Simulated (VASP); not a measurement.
Calculation: LDA (Ceperley-Alder, Perdew-Zunger), VASP's LDA PAW potentials (set 64) (plane waves; VASP).

VASP input:

KPOINTS:
```
Automatic mesh
0
Gamma
13 13 4
0 0 0
```

### INCAR
```
SYSTEM=BN
PREC=Accurate; ENCUT=520; LREAL=.FALSE.
LASPH=.TRUE.; NBANDS=36
EDIFF=1E-7; NELM=100; ALGO=Normal
ISMEAR=0; SIGMA=0.01
LWAVE=.FALSE.; LCHARG=.FALSE.; NEDOS=1001
LOPTICS=.TRUE.; CSHIFT=0.1
```

**POSCAR**
```
BN
1
    2.4899011515     0.0000000000     0.0000000000
   -1.2449505758     2.1563178560     0.0000000000
    0.0000000000     0.0000000000     7.0292654158
B N
2 2
Direct
  0.6666670000   0.3333330000   0.7500000000
  0.3333330000   0.6666670000   0.2500000000
  0.0000000000   0.0000000000   0.7500000000
  0.0000000000   0.0000000000   0.2500000000
```

POTCAR, in this order: B N (LDA.64 set). Program: vasp_std.

Output

### OUTCAR
```
 ion  position               nearest neighbor table
   1  0.667  0.333  0.750-   3 1.44   3 1.44   3 1.44
   2  0.333  0.667  0.250-   4 1.44   4 1.44   4 1.44
   3  0.000  0.000  0.750-   1 1.44   1 1.44   1 1.44
   4  0.000  0.000  0.250-   2 1.44   2 1.44   2 1.44
  LATTYP: Found a hexagonal cell.
 ALAT       =     2.4899011515
 C/A-ratio  =     2.8231102313
 Subroutine PRICEL returns:
 Original cell was already a primitive cell.
 Subroutine GETGRP returns: Found 24 space group operations
The static configuration has the point symmetry D_3d.
 The point group associated with its full space group is D_6h.
The dynamic configuration has the point symmetry D_3d.
 Subroutine INISYM returns: Found 24 space group operations
 Subroutine IBZKPT returns following result:
 Found     63 irreducible k-points:

 Following reciprocal coordinates:
            Coordinates               Weight
  0.000000  0.000000  0.000000      1.000000
  0.076923 -0.000000  0.000000      6.000000
  0.153846  0.000000  0.000000      6.000000
  0.230769 -0.000000  0.000000      6.000000
  0.307692  0.000000  0.000000      6.000000
  0.384615 -0.000000  0.000000      6.000000
  0.461538 -0.000000  0.000000      6.000000
  0.076923  0.076923  0.000000      6.000000
  0.153846  0.076923  0.000000     12.000000
  0.230769  0.076923  0.000000     12.000000
  0.307692  0.076923  0.000000     12.000000
  0.384615  0.076923  0.000000     12.000000
  0.461538  0.076923  0.000000      6.000000
  0.153846  0.153846  0.000000      6.000000
  0.230769  0.153846  0.000000     12.000000
  0.307692  0.153846  0.000000     12.000000
  0.384615  0.153846  0.000000     12.000000
  0.230769  0.230769  0.000000      6.000000
  0.307692  0.230769  0.000000     12.000000
  0.384615  0.230769  0.000000      6.000000
  0.307692  0.307692  0.000000      6.000000
  0.000000  0.000000  0.250000      2.000000
  0.076923 -0.000000  0.250000     12.000000
  0.153846  0.000000  0.250000     12.000000
  0.230769 -0.000000  0.250000     12.000000
  0.307692  0.000000  0.250000     12.000000
  0.384615 -0.000000  0.250000     12.000000
  0.461538 -0.000000  0.250000     12.000000
  0.076923  0.076923  0.250000     12.000000
  0.153846  0.076923  0.250000     24.000000
  0.230769  0.076923  0.250000     24.000000
  0.307692  0.076923  0.250000     24.000000
  0.384615  0.076923  0.250000     24.000000
  0.461538  0.076923  0.250000     12.000000
  0.153846  0.153846  0.250000     12.000000
  0.230769  0.153846  0.250000     24.000000
  0.307692  0.153846  0.250000     24.000000
  0.384615  0.153846  0.250000     24.000000
  0.230769  0.230769  0.250000     12.000000
  0.307692  0.230769  0.250000     24.000000
   k-points           NKPTS =     63   k-points in BZ     NKDIM =     63   number of bands    NBANDS=     36
   number of dos      NEDOS =   1001   number of ions     NIONS =      4
   total plane-waves  NPLWV =  21600
   dimension x,y,z NGX =    20 NGY =   20 NGZ =   54
   dimension x,y,z NGXF=    40 NGYF=   40 NGZF=  108
   ions per type =               2   2
   PREC   = accura    normal or accurate (medium, high low for compatibility)
   ISTART =      0    job   : 0-new  1-cont  2-samecut
   ICHARG =      2    charge: 1-file 2-atom 10-const
   ISPIN  =      1    spin polarized calculation?
   LNONCOLLINEAR =      F non collinear calculations
   LSORBIT =      F    spin-orbit coupling
   INIWAV =      1    electr: 0-lowe 1-rand  2-diag
   ENCUT  =  520.0 eV  38.22 Ry    6.18 a.u.   4.63  4.63 13.07*2*pi/ulx,y,z
   NELM   =    100;   NELMIN=  2; NELMDL= -5     # of ELM steps
...
```

**OSZICAR**
```
       N       E                     dE             d eps       ncg     rms          rms(c)
DAV:   1     0.461079259567E+02    0.46108E+02   -0.64852E+03  4544   0.408E+02
DAV:   2    -0.406690246732E+02   -0.86777E+02   -0.82132E+02  5528   0.134E+02
DAV:   3    -0.427140088276E+02   -0.20450E+01   -0.20260E+01  5388   0.168E+01
DAV:   4    -0.427200062565E+02   -0.59974E-02   -0.59970E-02  5244   0.988E-01
DAV:   5    -0.427200263512E+02   -0.20095E-04   -0.20095E-04  5284   0.513E-02    0.112E+01
DAV:   6    -0.390686539206E+02    0.36514E+01   -0.13181E+00  4944   0.811E+00    0.485E+00
DAV:   7    -0.386626721895E+02    0.40598E+00   -0.29485E-01  5332   0.249E+00    0.309E+00
DAV:   8    -0.385364093183E+02    0.12626E+00   -0.90610E-02  4944   0.152E+00    0.364E-01
DAV:   9    -0.385351457929E+02    0.12635E-02   -0.54812E-03  5040   0.356E-01    0.216E-01
DAV:  10    -0.385351041585E+02    0.41634E-04   -0.38900E-04  5104   0.889E-02    0.232E-02
DAV:  11    -0.385351002244E+02    0.39341E-05   -0.13103E-05  5316   0.192E-02    0.197E-02
DAV:  12    -0.385351040449E+02   -0.38205E-05   -0.17960E-06  5084   0.514E-03    0.122E-03
DAV:  13    -0.385351041085E+02   -0.63533E-07   -0.42475E-08  5160   0.852E-04
   1 F= -.38535104E+02 E0= -.38535104E+02  d E =-.449601E-44
 imaginary and real dielectric function
```

### OUTCAR
```
------------------------ aborting loop because EDIFF is reached ----------------------------------------
  FORCE on cell =-STRESS in cart. coord.  units (eV):
  Direction    XX          YY          ZZ          XY          YZ          ZX
  --------------------------------------------------------------------------------------
  Total       -0.0680602     -0.0680602      0.0013067      0.0000000     -0.0000000      0.0000000
  in kB       -2.8893408     -2.8893414      0.0554710      0.0000000     -0.0000000      0.0000000
  external PRESSURE =      -1.9077371 kB  Pullay stress =       0.0000000 kB
  volume of cell :       37.74
      direct lattice vectors                 reciprocal lattice vectors
     2.489901151  0.000000000  0.000000000     0.401622369  0.231876761  0.000000000
    -1.244950576  2.156317856  0.000000000     0.000000000  0.463753522  0.000000000
     0.000000000  0.000000000  7.029265416     0.000000000  0.000000000  0.142262376
  FREE ENERGIE OF THE ION-ELECTRON SYSTEM (eV)
  ---------------------------------------------------
  free  energy   TOTEN  =       -38.5351041085 eV

  energy  without entropy=      -38.5351041085  energy(sigma->0) =      -38.53510411

 plasma frequency squared (from intraband transitions) (eV^2)
  --------------------------------------------------------------------------------------
       0.000      -0.000       0.000
      -0.000       0.000      -0.000
      -0.000       0.000       0.000

 plasma frequency squared (from interband transitions, int dw w eps(2)(w)) (eV^2)
  --------------------------------------------------------------------------------------
     494.512       0.000      -0.000       0.000      -0.000      -0.000
      -0.000      -0.000     494.512       0.000      -0.000      -0.000
      -0.000       0.000      -0.000       0.000     454.230       0.000
```
(Selected blocks of OUTCAR.)

The structure comes from a computed database's BN entry (P6_3/mmc), a layered cell with N above N, not the usual stacking of hexagonal BN, where B lies above N; how it stands against other phases isn't given here. It was relaxed first, which changed the volume by -6 %.
